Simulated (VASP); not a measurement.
# ScF₃: constrained RPA: how the levels kept from screening move one pair's Coulomb integrals

ScF₃, molecule in box, 4 atoms in the cell. PBE, constrained RPA for the effective Coulomb interaction; PAW potentials F_GW, Sc_sv_GW (PBE set).

Room added around the molecule (Å): 8; Target states: HOMO and LUMO; Empty bands asked for: 337; Cutoff of the response function (eV): 80.

## Input

INCAR.step1:
```
  ENCUT = 490
  PREC = Accurate
  ISMEAR = -1
  SIGMA = 0.02
  LASPH = T
  EDIFF = 1E-7
  GGA = PE
  ALGO = Normal
  NELM = 150
  LWAVE = T
  LCHARG = F
```

INCAR.step2, as INCAR.step1 but for:
```
- NELM = 150
+ NELM = 40
+ NELMIN = 12
+ NBANDS = 353
+ LOPTICS = T
```

INCAR.step3:
```
  ENCUT = 490
  PREC = Accurate
  ISMEAR = -1
  SIGMA = 0.02
  LASPH = T
  GGA = PE
  ALGO = CRPA
  NBANDS = 356
  ENCUTGW = 80
  PRECFOCK = Fast
  LOCALIZED_BASIS = BLOCH
  LWAVE = F
  LCHARG = F
  NTARGET_STATES = 16 17
```

INCAR.step4, as INCAR.step3 but for:
```
+ NCRPA_BANDS = 16 17
```

INCAR.step5 changes the same tag again: NCRPA_BANDS = 14 15 16 17 18 19.

KPOINTS:
```
k-points
0
Gamma
  1 1 1
```

POSCAR:
```
ScF3
1.0
    9.5200000000      0.0000000000      0.0000000000
    0.0000000000     11.1200000000      0.0000000000
    0.0000000000      0.0000000000     10.6000000000
F Sc
3 1
Direct
    0.5796060900      0.5461555700      0.6224764200
    0.4711712200      0.3597796800      0.4165047200
    0.4203939100      0.6402203200      0.3775235800
    0.4904044100      0.5154091700      0.4721650900
```

Commands (each step's output is kept before the next begins):
```
cat potpaw_PBE.64/F_GW/POTCAR potpaw_PBE.64/Sc_sv_GW/POTCAR > POTCAR
cp INCAR.step1 INCAR
mpirun -np 4 vasp_std > vasp.out
cp INCAR.step2 INCAR
mpirun -np 4 vasp_std > vasp.out
cp INCAR.step3 INCAR
mpirun -np 4 vasp_std > vasp.out
rm WFULL*.tmp
cp INCAR.step4 INCAR
mpirun -np 4 vasp_std > vasp.out
rm WFULL*.tmp
cp INCAR.step5 INCAR
mpirun -np 4 vasp_std > vasp.out
rm WFULL*.tmp
mpirun -np 4 vasp_std > vasp.out
```

## Result

- Smallest screened Coulomb mean in the table (eV): 7.57
- Largest (eV): 7.57

The same integrals with different levels kept from screening:

| Transitions left out of the screening | Number of target states | Screened Coulomb mean (eV) | Screened exchange between states (eV) | Bare exchange between states (eV) |
|---|---|---|---|---|
| nothing | 2 | 7.57 | 0.01 | 0.01 |
| HOMO and LUMO (bands 16 to 17) | 2 | 7.57 | 0.01 | 0.01 |
| HOMO-2 to LUMO+2 (bands 14 to 19) | 2 | 7.57 | 0.01 | 0.01 |

Target levels:

| Band | Energy (eV) | Occupation |
|---|---|---|
| 16 | -8.80 | 1.00 |
| 17 | -3.09 | 0.00 |

Limits: another level lies only 0.08 eV from the targets, so small changes of the settings can swap it in.

VASP 6.6.1 took 171 s on 4 cores (AMD EPYC 7R43 (Zen 3)), a shared host.
